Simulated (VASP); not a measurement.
## Sr2B3C4 (a cell with a defect): single point with PBE

The system is Sr2B3C4 (a cell with a defect).

```
C Sr B
1.0
    -1.79441    1.77625    4.77807
     3.49313    0.03214   -0.04630
     0.06428    7.07808    0.03303
C Sr B
4 2 3
Direct
  0.76355 0.43771 0.31074
  0.69317 0.34261 0.84656
  0.29159 0.66104 0.13745
  0.27654 0.71268 0.71581
  0.97492 0.99224 0.00662
  0.00750 0.05815 0.48513
  0.51230 0.23058 0.61564
  0.49313 0.22974 0.12488
  0.44727 0.73799 0.92303
```

The cell was built by a generator and needn't be a form met in nature.

```
Program             : VASP 6.6.1
Task                : single point
Functional          : PBE
Potentials or basis : VASP PAW PBE potentials, release 64 (C, Sr_sv, B)
Cutoff              : 520 eV
k mesh              : 3 × 5 × 2
Occupations         : fermi-dirac, width 0.1 eV
Spin                : no spin polarisation
```

The pressure is -13.2 GPa, the largest force is 4.697 eV/Å and the band gap on the k mesh is none (metal or under the smearing width).

Forces in eV/Å, atoms in the order of the input:
```
C   -0.468  0.701 -2.775
C   -0.711 -0.300 -2.951
C    0.460  3.539  1.120
C    0.389  0.796  3.981
Sr   0.585 -0.505 -0.208
Sr  -0.318  0.892  0.227
B   -0.619  0.244 -0.807
B   -0.211 -0.900  0.270
B    0.893 -4.468  1.143
```

Stress tensor (GPa, compression positive):
```
-16.67  -0.20  -5.18
 -0.20 -14.73  -1.55
 -5.18  -1.55  -8.32
```

Levels at points of the mesh, in eV from the Fermi level:
| k point | band 20 | band 21 | band 22 | band 23 | band 24 | band 25 |
| --- | --- | --- | --- | --- | --- | --- |
| (0.00, 0.00, 0.00) | -0.83 | -0.43 | -0.26 | 0.32 | 0.75 | 0.85 |
| (0.00, 0.00, 0.50) | -1.46 | -0.39 | 0.03 | 0.29 | 0.79 | 1.69 |

Run time: 6.3 min on 1 thread of AMD EPYC 7R43 64-Core Processor (Zen 3), on a shared host, peak memory 0.21 GiB.

Caveat: the k mesh is coarse (spacing up to 0.48 Å⁻¹), so the values aren't converged.
